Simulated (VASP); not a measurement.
Computed with PBEsol GGA, VASP's PBE PAW potentials (set 64) (plane waves; VASP).

Input for VASP

File POSCAR:
```
SrTiO3
1.0
  3.8964014399   0.0000000000   0.0000000000
  0.0000000000   3.8964014399   0.0000000000
  0.0000000000   0.0000000000   3.8964014399
Sr Ti O
1 1 3
Cartesian
  0.0000000000   0.0000000000   0.0000000000
  1.9482007199   1.9482007199   1.9482007199
  1.9482007199   0.0000000000   1.9482007199
  0.0000000000   1.9482007199   1.9482007199
  1.9482007199   1.9482007199   0.0000000000
```

INCAR:
```
# general
SYSTEM   =  SrTiO3
PREC     =  Accurate
ENCUT    =  520
LREAL    =  .FALSE.
LASPH    =  .TRUE.

# electronic loop
EDIFF    =  1E-8
NELM     =  100
ALGO     =  Normal
LMAXMIX  =  4

# smearing
ISMEAR   =  0
SIGMA    =  0.05

# functional
GGA      =  PS

# ions
IBRION   =  1
NSW      =  30
ISIF     =  2
EDIFFG   =  -0.001

# output
LWAVE    =  .FALSE.
LCHARG   =  .FALSE.
```

**KPOINTS**
```
Automatic mesh
0
Gamma
5 5 5
0 0 0
```

POTCAR, in this order: Sr_sv Ti_sv O (PBE.64 set). Program: vasp_std.

The resulting files:

OSZICAR:
```
       N       E                     dE             d eps       ncg     rms          rms(c)
DAV:   1     0.448086778573E+03    0.44809E+03   -0.21685E+04   480   0.185E+03
DAV:   2    -0.655954211413E+01   -0.45465E+03   -0.44832E+03   568   0.501E+02
DAV:   3    -0.494782023111E+02   -0.42919E+02   -0.42111E+02   680   0.145E+02
DAV:   4    -0.515682097825E+02   -0.20900E+01   -0.20892E+01   680   0.288E+01
DAV:   5    -0.516282712290E+02   -0.60061E-01   -0.60059E-01   648   0.384E+00    0.278E+01
DAV:   6    -0.420638325425E+02    0.95644E+01   -0.61227E+01   736   0.739E+01    0.170E+01
DAV:   7    -0.420919674719E+02   -0.28135E-01   -0.80069E+00   576   0.218E+01    0.111E+01
DAV:   8    -0.421341486038E+02   -0.42181E-01   -0.20825E+00   624   0.159E+01    0.338E+00
DAV:   9    -0.420170730062E+02    0.11708E+00   -0.53892E-01   592   0.775E+00    0.932E-01
DAV:  10    -0.420226125527E+02   -0.55395E-02   -0.14410E-01   632   0.262E+00    0.846E-01
DAV:  11    -0.420129783692E+02    0.96342E-02   -0.69993E-02   736   0.214E+00    0.159E-01
DAV:  12    -0.420128900245E+02    0.88345E-04   -0.27652E-03   640   0.603E-01    0.606E-02
DAV:  13    -0.420129130600E+02   -0.23035E-04   -0.21741E-04   720   0.154E-01    0.392E-02
DAV:  14    -0.420129135027E+02   -0.44274E-06   -0.75859E-05   656   0.105E-01    0.163E-02
DAV:  15    -0.420129112341E+02    0.22686E-05   -0.34429E-05   632   0.583E-02    0.856E-03
DAV:  16    -0.420129114400E+02   -0.20584E-06   -0.45092E-06   656   0.224E-02    0.233E-03
DAV:  17    -0.420129113316E+02    0.10840E-06   -0.29438E-07   576   0.429E-03    0.166E-03
DAV:  18    -0.420129112678E+02    0.63783E-07   -0.11451E-07   608   0.445E-03    0.371E-04
DAV:  19    -0.420129112569E+02    0.10895E-07   -0.86740E-09   304   0.860E-04    0.177E-04
DAV:  20    -0.420129112563E+02    0.61937E-09   -0.23977E-09   264   0.387E-04
   1 F= -.42012911E+02 E0= -.42012911E+02  d E =-.420129E+02
```

**OUTCAR**
```
------------------------ aborting loop because EDIFF is reached ----------------------------------------
  FORCE on cell =-STRESS in cart. coord.  units (eV):
  Direction    XX          YY          ZZ          XY          YZ          ZX
  --------------------------------------------------------------------------------------
  Total       -0.0238630     -0.0238630     -0.0238630      0.0000000     -0.0000000      0.0000000
  in kB       -0.6463144     -0.6463144     -0.6463144      0.0000000     -0.0000000      0.0000000
  external PRESSURE =      -0.6463144 kB  Pullay stress =       0.0000000 kB
  volume of cell :       59.15
      direct lattice vectors                 reciprocal lattice vectors
     3.896401440  0.000000000  0.000000000     0.256647067  0.000000000  0.000000000
     0.000000000  3.896401440  0.000000000     0.000000000  0.256647067  0.000000000
     0.000000000  0.000000000  3.896401440     0.000000000  0.000000000  0.256647067
 POSITION                                       TOTAL-FORCE (eV/Angst)
 -----------------------------------------------------------------------------------
      0.00000      0.00000      0.00000         0.000000      0.000000      0.000000
      1.94820      1.94820      1.94820         0.000000      0.000000      0.000000
      1.94820      0.00000      1.94820         0.000000      0.000000      0.000000
      0.00000      1.94820      1.94820         0.000000      0.000000      0.000000
      1.94820      1.94820      0.00000         0.000000      0.000000      0.000000
 -----------------------------------------------------------------------------------
    total drift:                                0.000000      0.000000     -0.000000
  FREE ENERGIE OF THE ION-ELECTRON SYSTEM (eV)
  ---------------------------------------------------
  free  energy   TOTEN  =       -42.0129112563 eV

  energy  without entropy=      -42.0129112563  energy(sigma->0) =      -42.01291126

 reached required accuracy - stopping structural energy minimisation
```
(Selected blocks of OUTCAR.)

File OUTCAR:
```
 val. band max:        3.9532673924   @ k =   0.4000   0.4000   0.4000

 cond. band min:       5.8890978623   @ k =   0.0000   0.0000   0.0000


 Fermi energy:         4.3364828579

 k-point     1 :       0.0000    0.0000    0.0000
  band No.  band energies     occupation
      1     -52.0991      2.00000
      2     -28.5447      2.00000
      3     -28.4651      2.00000
      4     -28.4651      2.00000
      5     -28.4651      2.00000
      6     -13.3031      2.00000
      7     -12.2922      2.00000
      8     -12.2922      2.00000
      9     -10.5684      2.00000
     10     -10.5684      2.00000
     11     -10.5684      2.00000
     12       1.2190      2.00000
     13       1.2190      2.00000
     14       1.2190      2.00000
     15       2.8828      2.00000
     16       2.8828      2.00000
     17       2.8828      2.00000
     18       3.7261      2.00000
     19       3.7261      2.00000
     20       3.7261      2.00000
     21       5.8891      0.00000
     22       5.8891      0.00000
     23       5.8891      0.00000
     24       8.4567      0.00000

 k-point     2 :       0.2000    0.0000    0.0000
  band No.  band energies     occupation
      1     -52.0985      2.00000
      2     -28.5880      2.00000
      3     -28.4640      2.00000
      4     -28.4640      2.00000
      5     -28.4390      2.00000
      6     -13.3401      2.00000
      7     -12.2777      2.00000
      8     -12.2646      2.00000
      9     -10.5511      2.00000
     10     -10.5511      2.00000
     11     -10.3235      2.00000
     12       0.7209      2.00000
     13       1.1905      2.00000
     14       1.1905      2.00000
     15       2.4075      2.00000
     16       2.4075      2.00000
     17       2.5518      2.00000
     18       2.7144      2.00000
     19       3.5332      2.00000
     20       3.5332      2.00000
     21       5.9494      0.00000
     22       6.6870      0.00000
     23       6.6870      0.00000
     24       8.4670      0.00000
...
```

The compound is SrTiO3 in the cubic perovskite structure, the ideal cubic form; the compound is cubic at room temperature and distorts at low temperature. The band edges are those on the k-mesh, which leaves out the zone corner R, where the valence band has its top. It was relaxed first. The start is the result of an earlier pass.
